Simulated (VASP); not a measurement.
A VASP 6.6.1 single-point calculation on SrZrO$_{3}$

INCAR

```
IBRION = -1
LREAL = .FALSE.
ISMEAR = -1
LCHARG = .FALSE.
PREC = Accurate
ISIF = 2
NBANDS = 28
LWAVE = .FALSE.
LASPH = .TRUE.
ISPIN = 2
ENCUT = 520
NSW = 0
GGA = PE
SIGMA = 0.02
EDIFF = 1E-7
MAGMOM = 3 3 3 -3 -3
NELM = 91
```

KPOINTS

```
KPOINTS created by Atomic Simulation Environment
0
Gamma
6 6 6
0 0 0
```

POSCAR

```
Sr Zr O
 1.0000000000000000
     4.0647142430000001    0.0000000000000000    0.0000000000000000
     0.0000000000000000    4.0647142430000001    0.0000000000000000
     0.0000000000000000    0.0000000000000000    4.1878026655999996
 Sr  Zr  O
   1   1   3
Cartesian
  0.0000000000000000  0.0000000000000000  0.0000000000000000
  2.0323571215000000  2.0323571215000000  2.0939013327999998
  2.0323571215000000  2.0323571215000000  0.0000000000000000
  2.0323571215000000  0.0000000000000000  2.0939013327999998
  0.0000000000000000  2.0323571215000000  2.0939013327999998
```

The recommended PBE PAW datasets give the neutral cell 40 valence electrons.

Command

```
mpirun -np 1 vasp_std
```

OSZICAR

```
N       E                     dE             d eps       ncg     rms          rms(c)
DAV:   1     0.313745837492E+03    0.31375E+03   -0.22159E+04  4480   0.141E+03
DAV:   2    -0.150434145948E+02   -0.32879E+03   -0.31889E+03  5416   0.360E+02
DAV:   3    -0.354560379487E+02   -0.20413E+02   -0.20331E+02  6972   0.822E+01
DAV:   4    -0.360679963377E+02   -0.61196E+00   -0.61108E+00  6400   0.112E+01
DAV:   5    -0.360762171301E+02   -0.82208E-02   -0.82196E-02  6304   0.127E+00    0.459E+01
DAV:   6    -0.405513455592E+02   -0.44751E+01   -0.34769E+01  5572   0.366E+01    0.182E+01
DAV:   7    -0.411859787340E+02   -0.63463E+00   -0.33778E+00  5940   0.102E+01    0.119E+01
DAV:   8    -0.412040227109E+02   -0.18044E-01   -0.29328E-01  5480   0.359E+00    0.636E+00
DAV:   9    -0.412107744760E+02   -0.67518E-02   -0.48032E-02  6220   0.180E+00    0.725E-01
DAV:  10    -0.412154885894E+02   -0.47141E-02   -0.23825E-02  5924   0.958E-01    0.335E-01
DAV:  11    -0.412162046321E+02   -0.71604E-03   -0.31739E-03  6428   0.414E-01    0.221E-01
DAV:  12    -0.412163731508E+02   -0.16852E-03   -0.30331E-04  6460   0.125E-01    0.711E-02
DAV:  13    -0.412164167277E+02   -0.43577E-04   -0.26192E-05  5580   0.375E-02    0.315E-02
DAV:  14    -0.412164320333E+02   -0.15306E-04   -0.17756E-05  5804   0.295E-02    0.135E-02
DAV:  15    -0.412164343811E+02   -0.23478E-05   -0.26074E-06  6340   0.114E-02    0.536E-03
DAV:  16    -0.412164346527E+02   -0.27160E-06   -0.56690E-07  5960   0.534E-03    0.312E-03
DAV:  17    -0.412164345819E+02    0.70719E-07   -0.10875E-07  4412   0.237E-03
   1 F= -.41216435E+02 E0= -.41216435E+02  d E =-.155362E-11  mag=    -0.0000
```

It converged. Results: pressure 8.9 GPa; magnetic moment of the cell 0.00 μB.

On sound settings PBE gives a gap of 3.34 eV on its mesh and a pressure of 8.9 GPa for the intended cell.

The run took about 2.1 min on one core of a shared host (Intel Xeon Platinum 8488C) and held 0.28 GiB at most.
